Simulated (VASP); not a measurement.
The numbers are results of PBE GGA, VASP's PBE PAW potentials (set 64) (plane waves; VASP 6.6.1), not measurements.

VASP input:

**KPOINTS**
```
Automatic mesh
0
Gamma
  10 10 9
0 0 0
```

File POSCAR:
```
AlB2
3.0626670
  0.4935887578  -0.8696952689   0.0000000000
  0.4935887578   0.8696952689   0.0000000000
  0.0000000000   0.0000000000   1.0375819506
Al B
1 2
direct
  0.0000000000   0.0000000000   0.0000000000
  0.3333330000   0.6666670000   0.5000000000
  0.6760200000   0.3426860000   0.5000000000
```

INCAR:
```
ALGO = Normal   # blocked Davidson
LWAVE = .FALSE.
ISMEAR = 1
SIGMA = 0.1   # width (eV)
LASPH = .TRUE.
ENCUT = 520
GGA = PE   # PBE
PREC = Accurate
LCHARG = .FALSE.
EDIFF = 1E-6
NELM = 100
ISIF = 2   # forces and stress, cell fixed
LREAL = .FALSE.   # projection in real space or not
SYSTEM = AlB2
```

POTCAR, in this order: Al B (PBE.64 set). Program: vasp_std.

Task: What will the output report for the number of irreducible k-points (NKPTS), number of bands (NBANDS), largest plane-wave count, number of space-group operations, FFT grid (NGX, NGY, NGZ)?

Result: 
```json
{
  "number of irreducible k-points (NKPTS)": "260",
  "number of bands (NBANDS)": "8",
  "largest_plane_wave_count": "702",
  "number_of_space_group_operations": "2",
  "FFT grid (NGX, NGY, NGZ)": "24 × 24 × 24"
}
```

The compound is AlB2 in the AlB2 type structure. The cell was not relaxed at this level, atoms are displaced from their ideal sites. The electron count is odd and the run is not spin-polarised, which forces a metal.
